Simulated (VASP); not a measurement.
Computed with PBE GGA, VASP's PBE PAW potentials (set 64) (plane waves; VASP).

VASP ran on this input.

INCAR:
```
ISMEAR = -1
PREC = Accurate
SIGMA = 0.136   ! width (eV)
GGA = PE   ! PBE
NELM = 100
ENCUT = 300   ! plane-wave cut-off (eV)
LWAVE = .False.
LREAL = .False.   ! projection in real space or not
LCHARG = .False.
ALGO = Normal   ! blocked Davidson
LMAXMIX = 4   ! l cut-off of mixed one-centre charges
ISIF = 2
SYSTEM = TiSb
LASPH = .True.   ! aspherical one-centre terms
EDIFF = 1E-6   ! SCF stop (eV)
```

File POSCAR:
```
TiSb
1
    4.6707090000     0.0000000000     0.0000000000
    0.0000000000     4.6707090000     0.0000000000
    0.0000000000     0.0000000000    16.7873680000
Ti Sb
2 2
Direct
  0.5000000000   0.0000000000   0.5830200000
  0.0000000000   0.5000000000   0.4169800000
  0.0000000000   0.0000000000   0.5000000000
  0.5000000000   0.5000000000   0.5000000000
```

**KPOINTS**
```
K-points
0
Gamma
3 3 1
```

POTCAR, in this order: Ti_sv Sb (PBE.64 set). Program: vasp_std.

The cell holds a wide vacuum, so values per volume refer to the whole cell. Unless said otherwise, spin-orbit coupling is left out, though it shifts the bands of the heavy elements here.

Problem. Predict the energy per atom (σ→0), largest force, band gap (on the k-mesh).

Solution. 
The energy per atom (σ→0) comes out as -4.973 eV/atom. The band gap (on the k-mesh) is none (metal, semimetal or under 0.01 eV) and the largest force is 0.824 eV/Å.

File OSZICAR:
```
...
DAV:  51    -0.202016654819E+02   -0.20132E-05   -0.24298E-05    88   0.169E-03    0.138E-02
DAV:  52    -0.202016678445E+02   -0.23627E-05   -0.22996E-05    93   0.152E-03    0.138E-02
DAV:  53    -0.202016699319E+02   -0.20874E-05   -0.24650E-05    88   0.132E-03    0.138E-02
DAV:  54    -0.202016734774E+02   -0.35455E-05   -0.24624E-05    93   0.310E-03    0.144E-02
DAV:  55    -0.202016753198E+02   -0.18424E-05   -0.14218E-05    93   0.210E-03    0.148E-02
DAV:  56    -0.202016768288E+02   -0.15090E-05   -0.11477E-05    93   0.278E-03    0.153E-02
DAV:  57    -0.202016776416E+02   -0.81275E-06   -0.94702E-06    93   0.176E-03
   1 F= -.20201678E+02 E0= -.19893649E+02  d E =-.616057E+00
```

The cell is a hypothetical, unrelaxed sheet with vacuum, built from a generated structure. It was run without spin polarisation, so a magnetic state, which may lie lower, was not tried. VASP warned that the highest band is occupied, so more bands are needed, and the energy and force are not converged in the number of bands.
